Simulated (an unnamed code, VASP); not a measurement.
# GaP in two plane-wave programs, part 3 of 3

Wanted: the spread between two codes on one cell, functional and k mesh. The cell is taken from a series of runs on this material, whose earlier steps may have relaxed, scaled, displaced or heated it; both programs get it as it stands.

VASP 6.6.1 and the unnamed code.

So far: Starting point; the unnamed code: zone-centre phonons, LDA, pair 1; VASP: zone-centre phonons, LDA, pair 1; Side by side; the unnamed code: zone-centre phonons, LDA, pair 2.

### 6. VASP: zone-centre phonons, LDA, pair 2

Level of this step: LDA; plane waves and PAW (Ga_d, P) (VASP).

The same cell, functional (in two slightly different forms) and mesh now go to VASP, with its own data sets.

Input file INCAR:

```
SYSTEM = GaP
PREC = Accurate
ENCUT = 500
EDIFF = 1E-08
NELM = 120
ISMEAR = 0
SIGMA = 0.01
LREAL = .FALSE.
ALGO = Normal
GGA = PW92
NBANDS = 15
LORBIT = 11
LWAVE = .FALSE.
LCHARG = .FALSE.
ISIF = 2
IBRION = 8
LASPH = .TRUE.
GGA_COMPAT = .FALSE.
EFERMI = MIDGAP
NELMDL = -8
KPAR = 2
```

Input file POSCAR:

```
GaP
1.0
    3.8265854245      0.0000000000      0.0000000000
   -1.9132927123      3.3801985912      0.0000000000
    0.0000000000      0.0000000000     24.6000000000
Ga P
1 1
Direct
    0.3343800679      0.6687601358      0.4125712688
    0.6656199321      0.3312398642      0.4004368613
```

Input file KPOINTS:

```
Automatic mesh
0
Gamma
9 9 1
0 0 0
```

PAW data sets: Ga_d and P (LDA family, release 64).

Launch:

```console
$ mpirun -np 2 vasp_std
```

Numbers of over 12 decimals in the logs are rounded to 6 here.

What it wrote:

```text
[banner, memory and clock lines left out]
running    2 mpi-ranks, on    1 nodes
[...]
[... a notice as in an earlier step ...]

 LDA part: xc-table for (Slater(with rela. corr.)+PW92), standard interpolation
 POSCAR, INCAR and KPOINTS ok, starting setup
[...]
entering main loop
       N       E                     dE             d eps       ncg     rms          rms(c)
DAV:   1     0.799739233180E+02    0.79974E+02   -0.71170E+03   886   0.858E+02
DAV:   2    -0.118691993994E+01   -0.81161E+02   -0.77029E+02   927   0.176E+02
DAV:   3    -0.945436339116E+01   -0.82674E+01   -0.82157E+01   967   0.577E+01
DAV:   4    -0.983187217660E+01   -0.37751E+00   -0.37718E+00  1092   0.139E+01
[...]
DAV:  28    -0.930232325043E+01   -0.40498E-07   -0.64193E-10   725   0.113E-04    0.227E-05
DAV:  29    -0.930232327517E+01   -0.24738E-07   -0.34326E-10   676   0.811E-05    0.211E-05
DAV:  30    -0.930232327865E+01   -0.34806E-08    0.13198E-11   753   0.561E-05
   1 F= -.93023233E+01 E0= -.93023233E+01  d E =0.000000E+00
[...]
RMM:  12    -0.488178259763E-01    0.40178E-07   -0.14777E-09  1569   0.928E-05    0.103E-05
RMM:  13    -0.488178589574E-01   -0.32981E-07   -0.22387E-09  1569   0.549E-05    0.302E-06
RMM:  14    -0.488178639624E-01   -0.50050E-08   -0.19688E-09  1514   0.348E-05    0.204E-06
 first order change of Fermi-energy  -0.12822E-01
 force on displaced ion       2 direction 2 :   0.000 -13.987  -0.048
 Linear response progress:
  Degree of freedom:   6/  6
       N       E                     dE             d eps       ncg     rms          rms(c)
RMM:   1    -0.676128232782E-01   -0.67613E-01    0.40390E-02  1623   0.130E+00
RMM:   2    -0.677968849035E-01   -0.18406E-03   -0.38354E-03  1425   0.374E-01    0.497E-02
RMM:   3    -0.678863375451E-01   -0.89453E-04   -0.33280E-04  1520   0.120E-01    0.350E-02
RMM:   4    -0.679222477388E-01   -0.35910E-04   -0.35667E-05  1623   0.412E-02    0.234E-02
[...]
RMM:  13    -0.679287508877E-01    0.46291E-07   -0.81743E-09  1529   0.171E-04    0.490E-05
RMM:  14    -0.679288062421E-01   -0.55354E-07   -0.61988E-09  1587   0.138E-04    0.214E-05
RMM:  15    -0.679288085087E-01   -0.22666E-08   -0.14555E-09  1552   0.734E-05    0.340E-05
 first order change of Fermi-energy  -0.43515E+00
 force on displaced ion       2 direction 3 :   0.000  -0.045  -0.855
 Linear response finished
```

From OUTCAR (step 6):

```text
  Total       -0.3606976     -1.1013656     -0.0049386      0.0000000      0.0000249     -0.0000000
  in kB       -1.8162061     -5.5456612     -0.0248673      0.0000000      0.0001253     -0.0000000
  external PRESSURE =      -2.4622449 kB  Pullay stress =       0.0000000 kB

 POSITION                                       TOTAL-FORCE (eV/Angst)
 -----------------------------------------------------------------------------------
     -0.00000      2.26054     10.14925        -0.000000      0.000259      0.002795
      1.91329      1.11966      9.85075         0.000000     -0.000259     -0.002795
 -----------------------------------------------------------------------------------
    total drift:                               -0.000000      0.000912      0.000127

[... 1 part as in an earlier step ...]

[... 1 further part left out ...]
```

### 7. Side by side

Compared:

```
             quantity  unnamed  VASP  difference
optical mode 1 (cm⁻¹)   104.2  103.4     +0.81 %
optical mode 2 (cm⁻¹)   421.9  420.8     +0.27 %
optical mode 3 (cm⁻¹)   426.0  425.2     +0.20 %
```

Modes are paired by rising frequency, not by their patterns, so a pair may set unlike modes beside each other; they are those without the splitting of longitudinal modes. Where the cell holds vacuum, a pressure given here is an average over it and none of the material.

### 8. VASP: zone-centre phonons, LDA, pair 3

Second derivatives magnify differences that forces hide, and they need a tight electronic threshold.

INCAR is that of step 6.

Input file POSCAR:

```
GaP
1.0
    3.9413829872      0.0000000000      0.0000000000
   -1.9706914936      3.3139201874      0.0000000000
    0.0000000000      0.0000000000     24.6000000000
Ga P
1 1
Direct
    0.3317353584      0.6634707167      0.4121428596
    0.6682646417      0.3365292833      0.4008652705
```

KPOINTS is that of step 6.

Launch:

```console
$ mpirun -np 2 vasp_std
```

What it wrote:

```text
[... set-up lines as in an earlier step ...]
 entering main loop
       N       E                     dE             d eps       ncg     rms          rms(c)
DAV:   1     0.789426480634E+02    0.78943E+02   -0.71076E+03   894   0.852E+02
DAV:   2    -0.128592797428E+01   -0.80229E+02   -0.76812E+02   913   0.174E+02
DAV:   3    -0.942272505825E+01   -0.81368E+01   -0.80846E+01   968   0.573E+01
DAV:   4    -0.981338412148E+01   -0.39066E+00   -0.39022E+00  1157   0.136E+01
[...]
DAV:  28    -0.928913191688E+01   -0.31940E-07   -0.44799E-10   739   0.114E-04    0.200E-05
DAV:  29    -0.928913193557E+01   -0.18697E-07   -0.26674E-10   655   0.739E-05    0.333E-05
DAV:  30    -0.928913193812E+01   -0.25470E-08    0.24231E-11   767   0.473E-05
   1 F= -.92891319E+01 E0= -.92891319E+01  d E =0.000000E+00
 Linear response reoptimize wavefunctions to high precision
DAV:   1    -0.928913194035E+01   -0.22337E-08    0.27986E-11   676   0.334E-05
DAV:   2    -0.928913194037E+01   -0.20918E-10    0.65496E-11   802   0.210E-05
 Linear response DOF=           6
 Linear response progress:
[...]
RMM:  12    -0.485058215759E-01    0.24404E-07   -0.36925E-09  1574   0.988E-05    0.199E-05
RMM:  13    -0.485058344033E-01   -0.12827E-07   -0.38014E-09  1608   0.598E-05    0.666E-06
RMM:  14    -0.485058367564E-01   -0.23531E-08   -0.30635E-09  1506   0.428E-05    0.360E-06
 first order change of Fermi-energy  -0.71259E-02
 force on displaced ion       2 direction 2 :   0.000 -13.934   0.059
 Linear response progress:
  Degree of freedom:   6/  6
       N       E                     dE             d eps       ncg     rms          rms(c)
RMM:   1    -0.674334487655E-01   -0.67433E-01    0.40349E-02  1623   0.128E+00
RMM:   2    -0.676373061274E-01   -0.20386E-03   -0.37788E-03  1402   0.368E-01    0.487E-02
RMM:   3    -0.677321517937E-01   -0.94846E-04   -0.32823E-04  1521   0.118E-01    0.346E-02
RMM:   4    -0.677722718626E-01   -0.40120E-04   -0.33882E-05  1615   0.403E-02    0.232E-02
[...]
RMM:  13    -0.677813099190E-01    0.45662E-07   -0.11995E-08  1531   0.178E-04    0.472E-05
RMM:  14    -0.677813553229E-01   -0.45404E-07   -0.98901E-09  1570   0.150E-04    0.261E-05
RMM:  15    -0.677813490977E-01    0.62252E-08   -0.49259E-09  1504   0.787E-05    0.328E-05
 first order change of Fermi-energy  -0.43057E+00
 force on displaced ion       2 direction 3 :   0.000   0.061  -0.738
 Linear response finished
```

From OUTCAR (step 8):

```text
  Total       -1.6283574     -0.5510193     -0.0049745      0.0000000      0.0003665      0.0000000
  in kB       -8.1195978     -2.7475877     -0.0248046      0.0000000      0.0018276      0.0000000
  external PRESSURE =      -3.6306634 kB  Pullay stress =       0.0000000 kB

 POSITION                                       TOTAL-FORCE (eV/Angst)
 -----------------------------------------------------------------------------------
      0.00000      2.19869     10.13871         0.000000      0.001071      0.003251
      1.97069      1.11523      9.86129         0.000000     -0.001071     -0.003251
 -----------------------------------------------------------------------------------
    total drift:                                0.000042      0.000430     -0.000151

[... 1 part as in an earlier step ...]

[... 1 further part left out ...]
```

### 9. The unnamed code: zone-centre phonons, LDA, pair 3

The same cell, functional (in two slightly different forms) and mesh now go to the unnamed code, which takes its cutoff from its data sets.

The cell is taken from a series of runs on this material, whose earlier steps may have relaxed, scaled, displaced or heated it; both programs get it as it stands.

Input file input.yaml:

```yaml
crystal:
  lattice:
    - [3.9413829872, 0.0, 0.0]
    - [-1.9706914936, 3.3139201874, 0.0]
    - [0.0, 0.0, 24.6]
  atoms:
    - { symbol: Ga, position: [0.3317353584, 0.6634707167, 0.4121428596] }
    - { symbol: P, position: [0.6682646416, 0.3365292833, 0.4008652705] }
  periodic: [true, true, false]
kpoints:
  mp_grid: { grid: [9, 9, 1] }
hamiltonian:
  xc: lda
  pseudopotentials: { kind: paw, paw: { folder: soft_1 }, xc_functional: pbe }
scf:
  occupations: { method: fixed }
output:
  eigenvalues: true
phonons:
  method: dfpt
```

Launch:

```console
$ dft run input.yaml --threads 4 --pin off --max-ram 16384MiB --backend cpu --events-out ev --progress --plain --runs-dir out
```

What it wrote:

```text
[...]
Crystal: 2 atoms, lattice volume = 321.311 Å³
Basis set: ecut = 420 eV, 6343 PW (Γ), exchange–correlation on 54×54×360 points (8 copies of the dense FFT grid, shifted against one another)
Bands: 13, of which v1, the nominal top of the filled ones, is band 9 counted from 1 (8 counted from 0)
Symmetry: 2 space group operations
k-points: 25 of 81 (time reversal used)
[...]
k-point 2: bands = [... 5 lower, -16.2292, -9.0748, -7.2401, -7.0986, -3.1408, -1.3935 (-1.3935°), -0.2075, 0.3408]
  k-point 24: bands = [... 5 lower, -15.4064, -11.0802, -8.4773, -6.3581, -2.5721, -0.7212, 0.0891, 0.7188]
  ° read free of the cell's end (the report's vacuum.weakly_bound_levels)
[...]
ASR residual: 1.420e-4 → 0.000e0 eV/Å²; symmetrization residual: 3.187e-6 eV/Å²
  ASR residual per site (eV/Å²): 1.42e-4 7.54e-5
  Γ frequencies (cm⁻¹): 0.00 0.00 0.00 96.94 413.18 421.10
[...]
[key lines of the parts left out:]
SCF converged after 10 iterations
Free energy (F): -4432.609145 eV
Fermi energy:    -5.551681 eV
```

Wall time 19 s (4 threads of Arm Neoverse V2, shared host); peak memory 0.76 GiB.

### 10. Side by side

The two programs side by side:

```
             quantity  unnamed  VASP  difference
optical mode 1 (cm⁻¹)    96.9   96.1     +0.83 %
optical mode 2 (cm⁻¹)   413.2  412.5     +0.15 %
optical mode 3 (cm⁻¹)   421.1  420.5     +0.15 %
```

Modes are paired by rising frequency, not by their patterns, so a pair may set unlike modes beside each other; they are those without the splitting of longitudinal modes. Where the cell holds vacuum, a pressure given here is an average over it and none of the material.

### 11. Outcome

| Property | Result |
| --- | --- |
| r.m.s. difference of the optical zone-centre modes, each program's sorted by frequency (zone-centre phonons, LDA, pair 1) | 0.95 cm⁻¹ |
| difference in optical mode 1 (zone-centre phonons, LDA, pair 1) | +0.8 % |
| r.m.s. difference of the optical zone-centre modes, each program's sorted by frequency (zone-centre phonons, LDA, pair 2) | 0.94 cm⁻¹ |
| difference in optical mode 1 (zone-centre phonons, LDA, pair 2) | +0.8 % |
| r.m.s. difference of the optical zone-centre modes, each program's sorted by frequency (zone-centre phonons, LDA, pair 3) | 0.69 cm⁻¹ |
| difference in optical mode 1 (zone-centre phonons, LDA, pair 3) | +0.8 % |

In words: The r.m.s. difference of the optical zone-centre modes, each program's sorted by frequency is 0.95 cm⁻¹ (zone-centre phonons, LDA, pair 1). Among the rows given in per cent, the largest difference of the zone-centre phonons, LDA, pair 1 pair is in optical mode 1, +0.8 %. Among the rows given in per cent, the largest difference of the zone-centre phonons, LDA, pair 2 pair is in optical mode 1, +0.8 %. Among the rows given in per cent, the largest difference of the zone-centre phonons, LDA, pair 3 pair is in optical mode 1, +0.8 %. Such differences can come from data sets, numerical settings and the points named under the comparisons, not from the functional's error against experiment.

[Lines on the potential files, build, host, timing and source positions are cut from VASP's logs without a mark.]

[Logs are printed without paths, hosts, clocks, repeated set-up lines and the standing remarks that a program may print on its own settings, such as how far it seeks lower states.]

[Hosts, paths, dates, database ids (printed as entryN), source tags and the programs' standing remarks are cut or masked in the printed files.]

[VASP runs that did not converge can be left out without a line of their own.]
